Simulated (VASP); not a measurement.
**ZrRe2 with r2SCAN: from relaxation to properties**

Wanted: the relaxed cell of ZrRe2 and its properties. The steps: relaxing cell and atoms (r2SCAN), single point with fields (r2SCAN), bands along the symmetry lines (r2SCAN), density of states (r2SCAN), zone-centre phonons (r2SCAN), optical spectrum (r2SCAN), volume scan with r2SCAN and fit for r2SCAN. The start is a computed cell from the Materials Project.

Method: r2SCAN; plane waves and PAW (Zr_sv, Re), in VASP 6.6.1.

This is a report of a sequence of runs, with most program output left out.

### 1. Set-up

Before any relaxation, the start is as follows. Symmetry: P6_3/mmc, No. 194, hexagonal system. The conventional cell has a = 5.285 Å, b = 5.285 Å, c = 8.657 Å, α = 90.00°, β = 90.00°, γ = 120.00°. Nearest to Zr lie 12 Re at 3.08 to 3.11 Å and 4 Zr at 3.23 to 3.27 Å. Re has 6 Re at 2.57 to 2.72 Å and 6 Zr at 3.08 to 3.11 Å nearest. Nearest to Re lie 6 Re at 2.67 Å and 6 Zr at 3.10 Å. Farther neighbours are not listed.

Coordinates:

```
Zr Re
1.0
     5.28464    0.00000    0.00000
    -2.64232    4.57663    0.00000
     0.00000    0.00000    8.65683
Zr Re
4 8
Direct
  0.33333 0.66667 0.43865
  0.66667 0.33333 0.93865
  0.66667 0.33333 0.56135
  0.33333 0.66667 0.06135
  0.65713 0.82856 0.75000
  0.34287 0.17144 0.25000
  0.82856 0.17144 0.25000
  0.17144 0.34287 0.75000
  0.17144 0.82856 0.75000
  0.82856 0.65713 0.25000
  0.00000 0.00000 0.50000
  0.00000 0.00000 0.00000
```

### 2. Relaxing cell and atoms (r2SCAN)

The start need not lie at this functional's minimum. ISIF = 3 frees volume, shape and positions, and EDIFFG sets the threshold on forces and stress at which the search stops. r2SCAN adds the kinetic-energy density, costs more than a GGA and is run with LASPH.

Input file INCAR:

```
SYSTEM = ZrRe2
PREC = Accurate
ENCUT = 400
EDIFF = 1E-06
NELM = 100
ISMEAR = 1
SIGMA = 0.2
LREAL = .FALSE.
ALGO = Normal
METAGGA = R2SCAN
LASPH = .TRUE.
NBANDS = 64
LORBIT = 11
LWAVE = .FALSE.
LCHARG = .FALSE.
KPAR = 8
IBRION = 2
NSW = 60
ISIF = 3
EDIFFG = -0.01
```

Input file POSCAR:

```
ZrRe2
1.0
    5.2846419055      0.0000000000      0.0000000000
   -2.6423209528      4.5766341401      0.0000000000
    0.0000000000      0.0000000000      8.6568296300
Zr Re
4 8
Direct
    0.3333333300      0.6666666700      0.4386465800
    0.6666666700      0.3333333300      0.9386465800
    0.6666666700      0.3333333300      0.5613534200
    0.3333333300      0.6666666700      0.0613534200
    0.6571257900      0.8285628900      0.7500000000
    0.3428742100      0.1714371100      0.2500000000
    0.8285628900      0.1714371100      0.2500000000
    0.1714371100      0.3428742100      0.7500000000
    0.1714371100      0.8285628900      0.7500000000
    0.8285628900      0.6571257900      0.2500000000
    0.0000000000      0.0000000000      0.5000000000
    0.0000000000      0.0000000000      0.0000000000
```

Input file KPOINTS:

```
Automatic mesh
0
Gamma
5 5 3
0 0 0
```

PAW data sets: Zr_sv and Re (PBE family, release 64).

Command:

```bash
$ mpirun -np 8 vasp_std
```

Run time: 5.2 min. Hardware: 8 MPI ranks of Intel Xeon 6975P-C (Granite Rapids), shared host; peak memory 2.8 GiB.

The k-mesh is coarse for a metal. The PAW data sets were made with PBE, which is usual practice but a small mismatch for other functionals. The data set Re keeps the semicore shell frozen, which is cheaper and a little less accurate. The run keeps the 24 symmetry operations of its start, so it cannot find a distortion of lower symmetry.

The steps of the relaxation:

| step | energy less that of the first step (eV) | largest force (eV/Å) | pressure (GPa) | volume (Å³) |
| --- | --- | --- | --- | --- |
| 1 | 0.0000 | 0.1498 | -2.01 | 209.37 |
| 2 | 0.0928 | 0.1059 | 7.02 | 202.79 |
| 3 | -0.0117 | 0.1388 | 0.13 | 207.70 |
| 4 | -0.0148 | 0.0946 | 0.05 | 207.77 |
| 5 | -0.0155 | 0.0821 | -0.01 | 207.82 |
| 6 | -0.0170 | 0.0188 | -0.03 | 207.84 |
| 7 | -0.0170 | 0.0144 | -0.02 | 207.83 |
| 8 | -0.0170 | 0.0098 | -0.02 | 207.83 |
| 9 | -0.0170 | 0.0032 | 0.06 | 207.77 |

| conventional cell, symmetrised | before | after | change |
| --- | --- | --- | --- |
| a (Å) | 5.285 | 5.268 | -0.3 % |
| b (Å) | 5.285 | 5.268 | -0.3 % |
| c (Å) | 8.657 | 8.645 | -0.1 % |
| volume (Å³/atom) | 17.45 | 17.31 | -0.8 % |

The atoms that moved most (Å, as changes of fractional coordinates times the final cell):

| atom | dx | dy | dz | length |
| --- | --- | --- | --- | --- |
| Zr1 | 0.000 | 0.000 | -0.020 | 0.020 |
| Zr2 | 0.000 | 0.000 | -0.020 | 0.020 |
| Zr3 | 0.000 | 0.000 | 0.020 | 0.020 |
| Zr4 | 0.000 | 0.000 | 0.020 | 0.020 |

Final coordinates:

```xyz
12
Lattice="5.2679 0.0000 0.0000 -2.6339 4.5621 0.0000 0.0000 0.0000 8.6452" Properties=species:S:1:pos:R:3 pbc="T T T"
Zr    0.0000    3.0414    3.7725
Zr    2.6339    1.5207    8.0951
Zr    2.6339    1.5207    4.8727
Zr    0.0000    3.0414    0.5501
Re    1.2771    3.7787    6.4839
Re    1.3569    0.7834    2.1613
Re    3.9110    0.7834    2.1613
Re    0.0000    1.5668    6.4839
Re   -1.2771    3.7787    6.4839
Re    2.6339    2.9953    2.1613
Re    0.0000    0.0000    4.3226
Re    0.0000    0.0000    0.0000
```

Numbers from this step:

```yaml
electrons: 104
bands: 64
irreducible_k_points: 10
symmetry_operations: 24
free_energy_toten: -515.7426 eV
energy_at_zero_smearing: -515.7516 eV
fermi_energy: 8.597 eV
pressure: 0.05898 GPa
metallic: yes
scf_cycles_over_all_ionic_steps: 76
```

It ends with a largest force of 0.003 eV/Å and a pressure of 0.06 GPa.

### 3. Single point with fields (r2SCAN)

The relaxed cell gets a fresh self-consistent run, on a basis set for its own volume, to fix the density and to check the remaining stress.

INCAR: that of step 2 with these lines changed.

```diff
@@ -14,7 +14,5 @@
 LWAVE = .FALSE.
-LCHARG = .FALSE.
-KPAR = 8
-IBRION = 2
-NSW = 60
-ISIF = 3
-EDIFFG = -0.01
+LCHARG = .TRUE.
+ISIF = 2
+LELF = .TRUE.
+LVHAR = .TRUE.
```

Input file POSCAR:

```
ZrRe2
1.0
    5.2678669738      0.0000000000      0.0000000000
   -2.6339334869      4.5621066231      0.0000000000
    0.0000000000      0.0000000000      8.6452029665
Zr Re
4 8
Direct
    0.3333333300      0.6666666700      0.4363658626
    0.6666666700      0.3333333300      0.9363658626
    0.6666666700      0.3333333300      0.5636341374
    0.3333333300      0.6666666700      0.0636341374
    0.6565673328      0.8282836614      0.7500000000
    0.3434326672      0.1717163386      0.2500000000
    0.8282836614      0.1717163386      0.2500000000
    0.1717163386      0.3434326672      0.7500000000
    0.1717163386      0.8282836614      0.7500000000
    0.8282836614      0.6565673328      0.2500000000
    0.0000000000      0.0000000000      0.5000000000
    0.0000000000      0.0000000000      0.0000000000
```

KPOINTS is that of step 2.

Command:

```bash
$ mpirun -np 8 vasp_std
```

It took 48 s on 8 MPI ranks; peak memory 1.3 GiB.

This step gave:

```
SCF cycles              : 20
free energy (TOTEN)     : -515.7412 eV
energy at zero smearing : -515.7503 eV
pressure                : 0.06504 GPa
```

Valence electrons inside each PAW sphere by angular momentum. Sphere charges, by row:

| atom | s (e) | p (e) | d (e) | tot (e) |
| --- | --- | --- | --- | --- |
| Zr1 | 2.187 | 6.017 | 1.475 | 9.679 |
| Zr2 | 2.187 | 6.017 | 1.475 | 9.679 |
| Zr3 | 2.187 | 6.017 | 1.475 | 9.679 |
| Zr4 | 2.187 | 6.017 | 1.475 | 9.679 |
| Re5 | 0.66 | 0.659 | 4.817 | 6.137 |
| Re6 | 0.66 | 0.659 | 4.817 | 6.137 |
| Re7 | 0.66 | 0.659 | 4.817 | 6.137 |
| Re8 | 0.66 | 0.659 | 4.817 | 6.137 |
| Re9 | 0.66 | 0.659 | 4.817 | 6.137 |
| Re10 | 0.66 | 0.659 | 4.817 | 6.137 |
| Re11 | 0.636 | 0.668 | 4.78 | 6.084 |
| Re12 | 0.636 | 0.668 | 4.78 | 6.084 |

ELF in the ac plane at fractional y = 0.333, with atoms of Zr and Re within 0.2 Å of it. It is the smooth field of the valence electrons, not physical close to the nuclei.

Ten even steps from '0' (0.00) to '9' (0.80), each cell a mean:
```
665565239999723
666665249989723
555555227999524
333333323675224
200013432111243
200003553112554
200003452111354
211123422343233
444444326998424
665665239999723
666665249989723
655565228999513
644456413564225
654456532222246
554555544444445
345543334565433
345532234665432
345532234675432
345532234665432
345533334665432
455544444555444
654456543223456
644456522332235
554455325998314
```
Columns run along a (5.3 Å), rows up along c (8.6 Å). Atoms in or near the plane, at fractional coordinates: Zr at (0.67, 0.94), Zr at (0.67, 0.56), Re at (0.17, 0.75).

Valence density in the ac plane at fractional y = 0.333, with atoms of Zr and Re within 0.2 Å of it. It is the smooth field of the valence electrons, not physical close to the nuclei.

Ten steps, logarithmic in the rise over the least value, from '_' (0.1 e/Å³) to '@' (5.5 e/Å³), each cell a mean:
```
..::::::......==%%@@@@@@**--..
::::::::::..::++%%@@@@@@##--..
::--------::::==##%%@@%%**::..
--==++++==::::::==****++--::::
==++**++++--::....::::::..::--
++******++==::..________..::--
==++****++==::............::--
==++++++==--::::--==++==::::::
--======--::::--**%%%%##++::::
::::----::..::==##@@@@@@**--..
..::::::::....++%%@@@@@@##--..
..::::::......==##%%@@%%++::..
....::::......::==****++--....
....::::........::::--::......
::::::::::::::::::::::::::::::
--::::::::--------------------
==--::::--========----====++==
==--::--==++++++========++++++
==--::::--==++++========++++++
--::::::----====--------======
::::::::::::----::::::::::----
::::::::::::::::::::::::..::::
....::::........--======::....
....::::......--**##%%##==::..
```
Columns run along a (5.3 Å), rows up along c (8.6 Å). Atoms in or near the plane, at fractional coordinates: Zr at (0.67, 0.94), Zr at (0.67, 0.56), Re at (0.17, 0.75).

Electrostatic potential energy in the ac plane at fractional y = 0.333, with atoms of Zr and Re within 0.2 Å of it. With pseudopotentials it is smooth inside the atoms' cores, unlike the true potential.

Values in eV, 24 rows by 15 columns, each cell a mean:
```
  2   1   1   1   2   1  -2 -19 -48 -63 -64 -59 -35  -9   0
  2   1   1   1   1   1  -3 -21 -51 -64 -64 -61 -38 -10   0
 -1  -3  -5  -5  -2   0  -2 -14 -40 -58 -61 -51 -28  -6   0
 -7 -14 -17 -16 -11  -4  -1  -4 -17 -33 -37 -27 -10  -2  -1
-14 -24 -29 -28 -20  -9  -1   0  -3  -7  -9  -5  -2   0  -4
-18 -29 -35 -33 -25 -12  -2   1   0  -1  -2  -1   1   1  -5
-17 -27 -33 -31 -23 -11  -2   1  -1  -3  -3  -2   0   0  -5
-10 -19 -23 -22 -15  -6  -1  -2  -9 -19 -22 -14  -5  -1  -2
 -3  -8 -10 -10  -5  -1  -1  -9 -30 -48 -52 -42 -20  -4  -1
  1   0  -1  -1   1   1  -2 -19 -48 -63 -64 -59 -35  -8   0
  2   1   1   1   2   1  -3 -21 -51 -64 -64 -61 -38 -10   0
  1   1   0   0   1   1  -2 -13 -39 -58 -61 -51 -28  -6   0
  1   0  -1   0   1   1   0  -4 -15 -30 -34 -24  -9  -2   1
  1   1   0   0   1   2   1   0  -3  -6  -7  -4  -2   0   1
  0   1   1   1   0   0  -1  -1   0   0   0   0  -1  -1  -1
 -4  -1   1   0  -2  -6  -8  -6  -3   0   0  -1  -5  -7  -7
-10  -3   0  -1  -6 -13 -16 -14  -9  -3  -1  -5 -11 -15 -15
-13  -5   0  -2  -9 -16 -20 -18 -12  -5  -3  -8 -15 -19 -19
-12  -4   0  -1  -8 -15 -18 -16 -11  -4  -2  -7 -13 -18 -17
 -7  -2   1   0  -4  -9 -11 -10  -5  -1   0  -3  -8 -11 -11
 -1   0   1   1   0  -2  -3  -3  -1   0   1   0  -2  -3  -3
  1   1   0   0   1   1   1   0  -1  -2  -2  -2  -1   0   1
  1   0   0   0   1   2   1  -2  -8 -16 -19 -13  -4   0   1
  1   0   0   0   1   1  -1  -8 -28 -47 -51 -40 -18  -3   0
```
Columns run along a (5.3 Å; values clipped at the 3rd and 97th percentile), rows up along c (8.6 Å). Atoms in or near the plane, at fractional coordinates: Zr at (0.67, 0.94), Zr at (0.67, 0.56), Re at (0.17, 0.75).

In this run the pressure is 0.07 GPa, small enough to go on.

### 4. Bands along the symmetry lines (r2SCAN)

Levels along the symmetry lines show where the bands peak and cross; KPOINTS_OPT computes them in the converged potential.

Input file INCAR:

```
SYSTEM = ZrRe2
PREC = Accurate
ENCUT = 400
EDIFF = 1E-06
NELM = 100
ISMEAR = 1
SIGMA = 0.2
LREAL = .FALSE.
ALGO = Normal
METAGGA = R2SCAN
LASPH = .TRUE.
NBANDS = 80
LORBIT = 11
LWAVE = .FALSE.
LCHARG = .FALSE.
KPAR = 8
```

POSCAR is that of step 3.

KPOINTS is that of step 3.

Input file KPOINTS_OPT:

```
Line mode
12
Line-mode
Reciprocal
  0.00000000   0.00000000   0.00000000 GAMMA
  0.50000000   0.00000000   0.00000000 M

  0.50000000   0.00000000   0.00000000 M
  0.33333333   0.33333333   0.00000000 K

  0.33333333   0.33333333   0.00000000 K
  0.00000000   0.00000000   0.00000000 GAMMA

  0.00000000   0.00000000   0.00000000 GAMMA
  0.00000000   0.00000000   0.50000000 A

  0.00000000   0.00000000   0.50000000 A
  0.50000000   0.00000000   0.50000000 L

  0.50000000   0.00000000   0.50000000 L
  0.33333333   0.33333333   0.50000000 H

  0.33333333   0.33333333   0.50000000 H
  0.00000000   0.00000000   0.50000000 A

  0.50000000   0.00000000   0.50000000 L
  0.50000000   0.00000000   0.00000000 M

  0.33333333   0.33333333   0.00000000 K
  0.33333333   0.33333333   0.50000000 H
```

Command:

```bash
$ mpirun -np 8 vasp_std
```

It took 9.9 min on 8 MPI ranks; peak memory 3.3 GiB; 63 min of CPU time.

Spin-orbit coupling is off here; with elements this heavy it splits and shifts levels by tenths of an eV or more.

Numbers from this step:

* SCF cycles: 18
* bands: 80
* pressure: 0.05595 GPa

Electronic bands along the path, in eV, zero at the Fermi level; # counts the bands kept:

| point | #33 | #34 | #35 | #36 | #37 | #38 | #39 | #40 |
| --- | --- | --- | --- | --- | --- | --- | --- | --- |
| Γ | 0.11 | 0.11 | 0.29 | 0.29 | 0.30 | 0.69 | 0.69 | 0.71 |
| 0.55 of the way | -0.68 | -0.41 | -0.25 | -0.03 | 0.32 | 0.51 | 0.53 | 0.58 |
| M | -1.88 | -1.57 | -0.08 | 0.30 | 0.47 | 0.70 | 0.78 | 0.81 |
| 0.55 of the way | -1.78 | -1.61 | -0.28 | -0.18 | -0.06 | 0.25 | 0.27 | 0.68 |
| K | -1.57 | -1.53 | -0.38 | -0.33 | -0.33 | -0.16 | -0.16 | 0.53 |
| 0.55 of the way | -0.62 | -0.52 | -0.16 | -0.06 | 0.32 | 0.34 | 0.40 | 0.58 |
| Γ | 0.11 | 0.11 | 0.29 | 0.29 | 0.30 | 0.69 | 0.69 | 0.71 |
| 0.55 of the way | 0.32 | 0.32 | 0.34 | 0.34 | 0.60 | 0.60 | 0.60 | 0.66 |
| A | 0.41 | 0.41 | 0.41 | 0.41 | 0.53 | 0.53 | 0.53 | 0.53 |
| 0.45 of the way | -0.43 | -0.43 | -0.12 | -0.12 | 0.17 | 0.17 | 0.21 | 0.21 |
| L | -0.70 | -0.70 | -0.60 | -0.60 | 0.06 | 0.06 | 0.41 | 0.41 |
| 0.45 of the way | -0.84 | -0.84 | -0.58 | -0.58 | -0.27 | -0.27 | 0.56 | 0.56 |
| H | -0.95 | -0.95 | -0.87 | -0.87 | -0.52 | -0.52 | 0.29 | 0.29 |
| 0.45 of the way | -0.78 | -0.78 | -0.25 | -0.25 | -0.17 | -0.17 | 0.14 | 0.14 |
| A | 0.41 | 0.41 | 0.41 | 0.41 | 0.53 | 0.53 | 0.53 | 0.53 |
| jump to L | -0.70 | -0.70 | -0.60 | -0.60 | 0.06 | 0.06 | 0.41 | 0.41 |
| 0.45 of the way | -1.49 | -1.22 | -0.20 | -0.14 | 0.21 | 0.42 | 0.63 | 0.64 |
| M | -1.88 | -1.57 | -0.08 | 0.30 | 0.47 | 0.70 | 0.78 | 0.81 |
| jump to K | -1.57 | -1.53 | -0.38 | -0.33 | -0.33 | -0.16 | -0.16 | 0.53 |
| 0.45 of the way | -1.38 | -1.29 | -0.55 | -0.55 | -0.51 | 0.08 | 0.08 | 0.22 |
| H | -0.95 | -0.95 | -0.87 | -0.87 | -0.52 | -0.52 | 0.29 | 0.29 |

Of the projections kept (Zr, Re), the largest for each band there; the rest of the weight can lie on other orbitals:

| point | #33 | #34 | #35 | #36 | #37 | #38 | #39 | #40 |
| --- | --- | --- | --- | --- | --- | --- | --- | --- |
| Γ | Re 0.68 | Re 0.68 | Re 0.72 | Re 0.72 | Re 0.53 | Re 0.60 | Re 0.60 | Zr 0.64 |
| M | Re 0.92 | Re 0.94 | Re 0.93 | Re 0.66 | Re 0.70 | Re 0.95 | Zr 0.51 | Zr 0.57 |
| K | Re 0.99 | Re 0.62 | Re 0.89 | Re 0.68 | Re 0.68 | Re 0.83 | Re 0.83 | Re 0.79 |
| Γ | Re 0.68 | Re 0.68 | Re 0.72 | Re 0.72 | Re 0.53 | Re 0.60 | Re 0.60 | Zr 0.64 |
| A | Re 0.64 | Re 0.64 | Re 0.64 | Re 0.64 | Re 0.66 | Re 0.66 | Re 0.66 | Re 0.66 |
| L | Re 0.80 | Re 0.80 | Re 0.85 | Re 0.85 | Re 0.90 | Re 0.90 | Re 0.80 | Re 0.80 |

There is no gap at this level.

### 5. Density of states (r2SCAN)

Here the states are counted by energy and projected on the atoms. The mesh is finer than in the run before.

INCAR: that of step 4 with these lines changed.

```diff
@@ -5,3 +5,3 @@
 NELM = 100
-ISMEAR = 1
+ISMEAR = -5
 SIGMA = 0.2
@@ -16 +16,2 @@
 KPAR = 8
+NEDOS = 2001
```

POSCAR is that of step 4.

Input file KPOINTS:

```
Automatic mesh
0
Gamma
7 7 4
0 0 0
```

Command:

```bash
$ mpirun -np 8 vasp_std
```

Elapsed: 1.8 min, on 8 MPI ranks; peak memory 3.5 GiB.

On this mesh force components of up to 0.14 eV/Å appear, so the relaxed positions are not converged with the sampling. With tetrahedra the forces and stress of a metal are not exact derivatives of the energy.

Numbers from this step:

| Quantity | Value |
| --- | --- |
| irreducible k-points | 24 |
| free energy (TOTEN) | -515.7552 eV |
| Fermi energy | 8.585 eV |
| pressure | 0.3147 GPa |
| DOS at the Fermi level | 11.18 states/eV/cell |

The density of states has structure finer than the step of the table below, so its rows give means over 0.5 eV, whole bins alone (the curve runs from -12.0 to 0.572 eV). Peaks (eV: height): total -5.71: 16.1, -3.49: 26.6, -2.57: 17.5, -2.10: 16.9; Re d -4.97: 7.61, -3.49: 18.0, -2.57: 9.63, 0.29: 8.24; Zr d -5.71: 0.856, -3.49: 1.55, -2.10: 2.16, 0.29: 3.37; Re p -5.71: 0.939, -3.49: 1.13, -2.57: 1.55, -2.10: 2.12; Re s -7.18: 1.30, -5.71: 4.35, -4.78: 1.34.

States under -12.0 eV and over 0.6 eV are left out. Density of states against energy, zero at the Fermi level; means over each step; values in states/eV/cell:

| energy (eV) | total | Re d | Zr d | Re p | Re s | Zr p | Zr s |
| --- | --- | --- | --- | --- | --- | --- | --- |
| -10.0 | 0 | 0 | 0 | 0 | 0 | 0 | 0 |
| -9.5 | 0.00222 | 2.2e-4 | 0 | 1.1e-5 | 0.00130 | 0 | 1.1e-4 |
| -9.0 | 0.325 | 0.0346 | 1.8e-4 | 0.00592 | 0.188 | 0.00118 | 0.0150 |
| -8.5 | 0.781 | 0.0965 | 0.00195 | 0.0265 | 0.438 | 0.00562 | 0.0298 |
| -8.0 | 1.28 | 0.195 | 0.00729 | 0.0642 | 0.692 | 0.0132 | 0.0350 |
| -7.5 | 2.24 | 0.404 | 0.0235 | 0.146 | 1.16 | 0.0289 | 0.0350 |
| -7.0 | 2.03 | 0.423 | 0.0386 | 0.153 | 0.989 | 0.0263 | 0.0179 |
| -6.5 | 1.44 | 0.460 | 0.0378 | 0.0965 | 0.524 | 0.0146 | 0.0252 |
| -6.0 | 5.05 | 2.28 | 0.187 | 0.239 | 1.05 | 0.0321 | 0.142 |
| -5.5 | 8.09 | 3.58 | 0.435 | 0.385 | 1.55 | 0.0451 | 0.214 |
| -5.0 | 12.2 | 6.33 | 0.626 | 0.570 | 1.16 | 0.0732 | 0.426 |
| -4.5 | 10.1 | 5.83 | 0.502 | 0.495 | 0.608 | 0.101 | 0.228 |
| -4.0 | 9.55 | 6.41 | 0.443 | 0.321 | 0.349 | 0.136 | 0.0328 |
| -3.5 | 18.0 | 12.2 | 1.01 | 0.725 | 0.475 | 0.198 | 0.0663 |
| -3.0 | 12.8 | 8.13 | 0.941 | 0.860 | 0.273 | 0.113 | 0.0725 |
| -2.5 | 14.9 | 8.01 | 1.73 | 1.39 | 0.296 | 0.151 | 0.0811 |
| -2.0 | 14.4 | 6.86 | 1.81 | 1.75 | 0.273 | 0.209 | 0.0645 |
| -1.5 | 11.8 | 5.32 | 1.49 | 1.54 | 0.186 | 0.229 | 0.0432 |
| -1.0 | 7.39 | 3.58 | 0.933 | 0.989 | 0.0941 | 0.102 | 0.0223 |
| -0.5 | 6.47 | 3.56 | 0.885 | 0.597 | 0.0563 | 0.0578 | 0.0186 |
| 0.0 | 10.5 | 6.01 | 1.90 | 0.557 | 0.0558 | 0.0536 | 0.0250 |

Force by atom:

| atom | x (eV/Å) | y (eV/Å) | z (eV/Å) | size |
| --- | --- | --- | --- | --- |
| Zr1 | 0.000 | 0.000 | 0.143 | 0.143 |
| Zr2 | 0.000 | 0.000 | 0.143 | 0.143 |
| Zr3 | 0.000 | 0.000 | -0.143 | 0.143 |
| Zr4 | 0.000 | 0.000 | -0.143 | 0.143 |
| Re5 | 0.008 | 0.005 | 0.000 | 0.010 |
| Re6 | -0.008 | -0.005 | 0.000 | 0.010 |
| Re7 | 0.008 | -0.005 | 0.000 | 0.010 |
| Re8 | 0.000 | -0.010 | 0.000 | 0.010 |
| Re9 | -0.008 | 0.005 | 0.000 | 0.010 |
| Re10 | 0.000 | 0.010 | 0.000 | 0.010 |
| Re11 | 0.000 | 0.000 | 0.000 | 0.000 |
| Re12 | 0.000 | 0.000 | 0.000 | 0.000 |

The finer mesh and the other smearing move the Fermi level by -0.01 eV from the 5×5×3 run, a small shift, which tests the Fermi level alone. Of the states within 0.3 eV of the Fermi level, the largest shares in the PAW spheres are Re d 57 %, Zr d 18 % and Re p 5 %. The rest lies in smaller channels or between the spheres.

(Continued in part 2 of 2.)

[Lines on the potential files, build, host, timing and source positions are cut from VASP's logs without a mark.]

[Logs are printed without paths, hosts, clocks, repeated set-up lines and the standing remarks that a program may print on its own settings, such as how far it seeks lower states.]

[Hosts, paths, dates, database ids (printed as entryN), source tags and the programs' standing remarks are cut or masked in the printed files.]

[A measured line is paired with the nearest computed mode of its activity, which favours agreement.]

[In band tables of VASP the shares of atoms and orbitals are scaled to a sum of 1 inside the atoms' spheres.]
